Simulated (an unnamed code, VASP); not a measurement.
# Ge (generalised stacking fault on (111) of Ge (glide set)) in two plane-wave programs, part 3 of 3

Wanted: the spread between two codes on one cell, functional and k mesh. Of the first pair: The structure shown is the start of the unnamed-code relaxation below; VASP solves that cell, so the two are compared at the walk's first step.

VASP 6.6.1 and the unnamed code.

So far. Step 6 (VASP: single point, PBE, relaxed atoms in a fixed cell …): The run ends at a pressure of -0.02 GPa, with forces up to 1.4 eV/Å.

## Step 8: unnamed code: relaxation, PBE

Level of this step: the unnamed code beside VASP: Kohn-Sham DFT, plane waves, PBE (unnamed code).

The two programs are compared at the cell with which this relaxation starts, whose forces are those of its first step.

The structure compared here is the start of the unnamed-code relaxation; VASP solves that cell, so the two are compared at the walk's first step.

Contents of input.yaml:

```yaml
crystal:
  lattice:
    - [4.07294, 0.0, 0.0]
    - [2.03647, 3.52726, 0.0]
    - [-1.42553, -0.82303, 26.6043]
  atoms:
    - { symbol: Ge, position: [0.40776, 0.40776, 0.31897] }
    - { symbol: Ge, position: [0.42918, 0.42918, 0.41085] }
    - { symbol: Ge, position: [0.7694, 0.7694, 0.44028] }
    - { symbol: Ge, position: [0.79116, 0.79116, 0.5336] }
    - { symbol: Ge, position: [0.13152, 0.13152, 0.56359] }
    - { symbol: Ge, position: [0.15328, 0.15328, 0.65693] }
    - { symbol: Ge, position: [0.49388, 0.49388, 0.68804] }
    - { symbol: Ge, position: [0.51572, 0.51572, 0.78172] }
    - { symbol: Ge, position: [0.85636, 0.85636, 0.81291] }
    - { symbol: Ge, position: [0.8782, 0.8782, 0.90659] }
    - { symbol: Ge, position: [0.2188, 0.2188, 0.9377] }
    - { symbol: Ge, position: [0.24056, 0.24056, 0.03104] }
    - { symbol: Ge, position: [0.58092, 0.58092, 0.06103] }
    - { symbol: Ge, position: [0.60268, 0.60268, 0.15435] }
    - { symbol: Ge, position: [0.9429, 0.9429, 0.18378] }
    - { symbol: Ge, position: [0.96432, 0.96432, 0.27566] }
kpoints:
  mp_grid: { grid: [5, 5, 1] }
hamiltonian:
  xc: pbe
scf:
  occupations: { method: fermi_dirac, width: 0.025 }
output:
  forces: true
relax:
  f_tol: 0.05
  max_steps: 120
  constraints:
    - { sites: [0, 1, 2, 3, 4, 5, 6, 7, 8, 9, 10, 11, 12, 13, 14, 15], fix: xy }
```

On the command line:

```
> dft run input.yaml --threads 6 --pin off --max-ram 76800MiB --backend cuda --events-out ev --progress --plain --runs-dir out
```

Numbers of over 12 decimals in the logs are rounded to 6 here.

What it wrote:

```text
[...]
GPU FFT provider: cuFFT
GPU libraries: cuBLAS 13.8.2, cuFFT 12.4.0, cuSOLVER 12.3.4
Crystal: 16 atoms, lattice volume = 382.206 Å³
Basis set: ecut = 420 eV, 7445 PW (Γ), exchange–correlation on 60×60×360 points (8 copies of the dense FFT grid, shifted against one another)
Bands: 135, of which v1, the nominal top of the filled ones, is band 112 counted from 1 (111 counted from 0)
[...]
- { symbol: Ge, position: [0.131958, 0.131958, 0.565468] }
    - { symbol: Ge, position: [0.153730, 0.153730, 0.658860] }
    - { symbol: Ge, position: [0.494083, 0.494083, 0.688908] }
    - { symbol: Ge, position: [0.515853, 0.515853, 0.782291] }
[...]
- { symbol: Ge, position: [0.580449, 0.580449, 0.059012] }
    - { symbol: Ge, position: [0.602253, 0.602253, 0.152520] }
    - { symbol: Ge, position: [0.942670, 0.942670, 0.182794] }
    - { symbol: Ge, position: [0.964308, 0.964308, 0.275610] }
[key lines of the parts left out:]
SCF converged after 7 iterations
Free energy (F): -68718.468164 eV
Fermi energy:    7.971788 eV
```

It took 5 s on 1 × NVIDIA H100 80GB HBM3 with 6 threads of AMD EPYC 7R13 (Zen 3), shared host; peak memory 1.1 GiB.

## Step 9: VASP: single point, PBE, start cell, pair 3

The same cell, functional, mesh and smearing now go to VASP, with its own data sets.

Contents of INCAR:

```
SYSTEM = Ge
PREC = Accurate
ENCUT = 410
EDIFF = 1E-06
NELM = 120
ISMEAR = -1
SIGMA = 0.025
LREAL = .FALSE.
ALGO = Normal
GGA = PE
NBANDS = 138
LORBIT = 11
LWAVE = .FALSE.
LCHARG = .FALSE.
ISIF = 2
LASPH = .TRUE.
GGA_COMPAT = .FALSE.
KPAR = 4
```

Contents of POSCAR:

```
Ge
1.0
    4.0729400000      0.0000000000      0.0000000000
    2.0364700000      3.5272600000      0.0000000000
   -1.4255300000     -0.8230300000     26.6043000000
Ge
16
Direct
    0.4077519596      0.4077647228      0.3189709934
    0.4291712641      0.4291840273      0.4108508775
    0.7693841690      0.7693969322      0.4402784512
    0.7911530488      0.7911658119      0.5335998316
    0.1315120892      0.1315248524      0.5635893446
    0.1532727678      0.1532855309      0.6569295189
    0.4938712118      0.4938839750      0.6880391516
    0.5157106243      0.5157233875      0.7817194965
    0.8563480925      0.8563608557      0.8129099431
    0.8781875050      0.8782002682      0.9065902880
    0.2187859491      0.2187987122      0.9376999207
    0.2405466276      0.2405593908      0.0310400950
    0.5809056681      0.5809184312      0.0610296080
    0.6026745478      0.6026873110      0.1543509884
    0.9428874527      0.9429002159      0.1837785621
    0.9643067572      0.9643195204      0.2756584462
```

Contents of KPOINTS:

```
Automatic mesh
0
Gamma
5 5 1
0 0 0
```

PAW data sets: Ge_d (PBE family, release 64).

On the command line:

```
> mpirun -np 4 vasp_std
```

What it wrote:

```text
[... set-up lines as in an earlier step ...]
 entering main loop
       N       E                     dE             d eps       ncg     rms          rms(c)
DAV:   1     0.299299781181E+04    0.29930E+04   -0.81561E+04  2828   0.394E+03
DAV:   2     0.574764701798E+03   -0.24182E+04   -0.23306E+04  2484   0.979E+02
DAV:   3     0.181940893966E+01   -0.57295E+03   -0.53899E+03  2550   0.255E+02
DAV:   4    -0.680717632648E+02   -0.69891E+02   -0.67155E+02  2854   0.948E+01
[...]
DAV:  32    -0.710047967947E+02    0.27835E-04   -0.81458E-05  3230   0.305E-01    0.414E-03
DAV:  33    -0.710048001699E+02   -0.33752E-05   -0.31312E-05  2614   0.454E-02    0.332E-03
DAV:  34    -0.710048006788E+02   -0.50898E-06   -0.22629E-06  1690   0.207E-02
   1 F= -.71004801E+02 E0= -.71002646E+02  d E =-.430889E-02
```

From OUTCAR (step 9):

```text
  Total        1.5371243      3.7886881      1.8249826     -1.9499237     -0.7045211     -1.2202689
  in kB        6.4435062     15.8818876      7.6501858     -8.1739294     -2.9532978     -5.1152728
  external PRESSURE =       9.9918599 kB  Pullay stress =       0.0000000 kB

 POSITION                                       TOTAL-FORCE (eV/Angst)
 -----------------------------------------------------------------------------------
      2.03645      1.17577      8.48600        -0.877115     -0.506401     -0.175633
      2.03633      1.17570     10.93040        -0.087491     -0.050513      0.109295
      4.07288      2.35150     11.71330         0.104854      0.060537      0.054991
      4.07284      2.35148     14.19605        -0.046536     -0.026867      0.049881
      0.00007      0.00007     14.99390         0.038547      0.022255     -0.015327
     -0.00004      0.00001     17.47715        -0.024129     -0.013931      0.114348
      2.03647      1.17578     18.30480         0.018613      0.010746     -0.048873
      2.03635      1.17571     20.79710        -0.016709     -0.009647      0.060009
      4.07298      2.35156     21.62690         0.016709      0.009647     -0.060009
      4.07286      2.35149     24.11920        -0.018613     -0.010746      0.048873
     -0.00004      0.00000     24.94685         0.024129      0.013931     -0.114348
      1.42538      0.82297      0.82580        -0.038547     -0.022255      0.015327
      3.46202      1.99882      1.62365         0.046536      0.026867     -0.049881
      3.46198      1.99880      4.10640        -0.104854     -0.060537     -0.054991
      5.49853      3.17460      4.88930         0.087491      0.050513     -0.109295
      5.49841      3.17453      7.33370         0.877115      0.506401      0.175633
 -----------------------------------------------------------------------------------
    total drift:                               -0.000076     -0.000044      0.000434

  FREE ENERGIE OF THE ION-ELECTRON SYSTEM (eV)
  ---------------------------------------------------
  free  energy   TOTEN  =       -71.0048006788 eV

  energy  without entropy=      -71.0004917924  energy(sigma->0) =      -71.00264624

[... 1 part as in an earlier step ...]

[... 2 further parts left out ...]
[key lines of the parts left out:]
E-fermi :   4.5674
```

The run ends at a pressure of 1.00 GPa, with forces up to 1.0 eV/Å.

## Step 10: Comparison

Forces on 7 of the 16 atoms, those with the largest forces and the largest differences (eV/Å; atoms numbered as in POSCAR):

```csv
atom,"unnamed code x, y, z","VASP x, y, z"
Ge1,"-0.877, -0.506, -0.172","-0.877, -0.506, -0.176"
Ge2,"-0.087, -0.051, 0.109","-0.087, -0.051, 0.109"
Ge3,"0.103, 0.059, 0.054","0.105, 0.061, 0.055"
Ge11,"0.024, 0.014, -0.115","0.024, 0.014, -0.114"
Ge14,"-0.103, -0.059, -0.054","-0.105, -0.061, -0.055"
Ge15,"0.087, 0.051, -0.109","0.087, 0.051, -0.109"
Ge16,"0.877, 0.506, 0.172","0.877, 0.506, 0.176"
```

The forces differ by 1.1 meV/Å r.m.s., which is 0.5 % of the r.m.s. force of 0.216 eV/Å (both taken over all components).

## Step 11: What came out

| Quantity | Value |
| --- | --- |
| r.m.s. force difference (single point, PBE, start cell, pair 1) | 0.45 % of the r.m.s. force |
| r.m.s. force difference (single point, PBE, relaxed atoms in a fixed cell, pair 2) | 0.50 % of the r.m.s. force |
| r.m.s. force difference (single point, PBE, start cell, pair 3) | 0.51 % of the r.m.s. force |

What this shows: The r.m.s. force difference is 0.51 % of the r.m.s. force (single point, PBE, start cell, pair 3), within the 3 % picked in this series as the mark of a large difference. 10 further pairs of this series are not shown here. How closely two codes agree says nothing of how well the functional describes the real material.

[Lines on the potential files, build, host, timing and source positions are cut from VASP's logs without a mark.]

[Logs are printed without paths, hosts, clocks, repeated set-up lines and the standing remarks that a program may print on its own settings, such as how far it seeks lower states.]

[Hosts, paths, dates, database ids (printed as entryN), source tags and the programs' standing remarks are cut or masked in the printed files.]

[VASP runs that did not converge can be left out without a line of their own.]
